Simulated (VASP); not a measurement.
Set up this calculation in VASP 6.6.1, as the native input.

| Item | Value |
| --- | --- |
| Task | relaxation of cell and atoms |
| Functional | PBE |
| Potentials or basis | VASP PAW PBE potentials, release 64 (Ga_d, P, N) |
| Cutoff | 520 eV |
| k mesh | 12 × 12 × 12 |
| Occupations | gaussian, width 0.1 eV |
| Spin | no spin polarisation |
| Further INCAR settings | ALGO = Normal; EDIFF = 1e-06; IBRION = 2; EDIFFG = -0.01; NSW = 90; ISIF = 3 |

The structure of Ga2PN lies in POSCAR:

```
Ga2PN
1.0
    1.7827301200      1.0292597100      5.8950000000
   -1.7827301200      1.0292597100      5.8950000000
    0.0000000000     -2.0585194300      5.8950000000
Ga P N
2 1 1
Direct
    0.3895957000      0.3895957000      0.3895957000
    0.8664970300      0.8664970300      0.8664970300
    0.0010743600      0.0010743600      0.0010743600
    0.5009329900      0.5009329900      0.5009329900
```

The cell was built by a generator and needn't be a form met in nature.

One way to write it, as run:

INCAR

```
SYSTEM = Ga2PN
ALGO = Normal
EDIFF = 1E-6
EDIFFG = -0.01
ENCUT = 520
GGA = PE
IBRION = 2
ISIF = 3
ISMEAR = 0
KPAR = 4
LASPH = .True.
LCHARG = .False.
LREAL = .False.
LWAVE = .False.
NELM = 120
NSW = 90
PREC = Accurate
SIGMA = 0.1
```

KPOINTS

```
k-points
0
Gamma
  12 12 12
  0 0 0
```

Potentials or basis: VASP PAW PBE potentials, release 64 (Ga_d, P, N).

Command:

```bash
$ cat potpaw_PBE.64/Ga_d/POTCAR potpaw_PBE.64/P/POTCAR potpaw_PBE.64/N/POTCAR > POTCAR
$ mpirun -np 4 vasp_std > vasp.out
```

Results of the run:

```
Relaxed volume                         : 16.16 Å³/atom
Relaxed cell                           : a = 6.236 Å, b = 6.236 Å, c = 6.236 Å, α = 33.18°, β = 33.18°, γ = 33.18°
Space group after relaxing (to 0.05 Å) : R3m (No. 160)
Energy gained by relaxing              : 0.2 meV/atom
Ionic steps                            : 6
Pressure after relaxing                : 0.0 GPa
Largest force after relaxing           : 0.006 eV/Å
Band gap on the k mesh                 : none (metal or under the smearing width)
```

Wall time 6 min on 4 MPI ranks on AMD EPYC 9R14 (Zen 4), with other jobs on the host, peak memory 0.51 GiB a rank.
